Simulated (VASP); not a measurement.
A convergence study with VASP on Be2C (antifluorite): a few settings are varied, all else stays as given below, so the limit is that of these other settings. The cell's lengths are 1 % over those of the tabulated start and one atom is moved, so it is off equilibrium.

```
CELL_PARAMETERS angstrom
      0.00000     2.19170     2.19170
      2.19170     0.00000     2.19170
      2.19170     2.19170     0.00000
ATOMIC_POSITIONS crystal
  Be 0.25000 0.25000 0.25000
  Be 0.75000 0.75000 0.75000
  C  0.98617 0.01383 0.01383
```

All values below come from PBE GGA, VASP's PBE PAW potentials (set 64) (plane waves; VASP). The last row used: LREAL = Auto, 700 eV cut-off, 8×8×8 Γ-centred mesh, Gaussian smearing of 0.050 eV, potentials Be C.

Gaps are read on the run's mesh, which can miss a band edge.

| setting | E (eV/atom) | pressure (GPa) | gap on the mesh (eV) | plane waves |
|---|---|---|---|---|
| ENCUT = 400, LREAL = .FALSE., PREC = Normal | -5.8081 | -7.57 | 1.109 | 392 |
| ENCUT = 500, LREAL = .FALSE., PREC = Normal | -5.8075 | -6.37 | 1.110 | 544 |
| ENCUT = 600, LREAL = .FALSE., PREC = Normal | -5.8078 | -6.50 | 1.111 | 725 |
| ENCUT = 700, LREAL = .FALSE., PREC = Normal | -5.8088 | -6.58 | 1.111 | 905 |
| ENCUT = 500, LREAL = .FALSE., PREC = Accurate | -5.8075 | -6.38 | 1.110 | 544 |
| ENCUT = 600, LREAL = .FALSE., PREC = Accurate | -5.8078 | -6.51 | 1.111 | 725 |
| ENCUT = 400, LREAL = Auto, PREC = Normal | -5.8081 | -7.57 | 1.108 | 392 |
| ENCUT = 500, LREAL = Auto, PREC = Normal | … | … | 1.110 | 544 |
| ENCUT = 600, LREAL = Auto, PREC = Normal | -5.8076 | … | 1.110 | 725 |
| ENCUT = 700, LREAL = Auto, PREC = Normal | -5.8089 | -6.65 | 1.111 | 905 |
| ENCUT = 400, LREAL = Auto, PREC = Accurate | -5.8082 | -7.65 | 1.109 | 392 |
| ENCUT = 500, LREAL = Auto, PREC = Accurate | -5.8076 | -6.38 | 1.110 | 544 |
| ENCUT = 600, LREAL = Auto, PREC = Accurate | -5.8079 | -6.51 | 1.110 | 725 |
| ENCUT = 700, LREAL = Auto, PREC = Accurate | -5.8090 | -6.60 | 1.111 | 905 |

Task: What belongs in the gaps?

Result: 
- ENCUT = 500, LREAL = Auto, PREC = Normal, E (eV/atom): -5.8077
- ENCUT = 500, LREAL = Auto, PREC = Normal, pressure (GPa): -6.43
- ENCUT = 600, LREAL = Auto, PREC = Normal, pressure (GPa): -6.63

Left out are rungs that failed or repeat a setting and relaxations that didn't move; long series are thinned to 24 rows.

The compound is Be2C in the antifluorite structure. The cell was not relaxed at this level, it is distorted from the ideal structure.
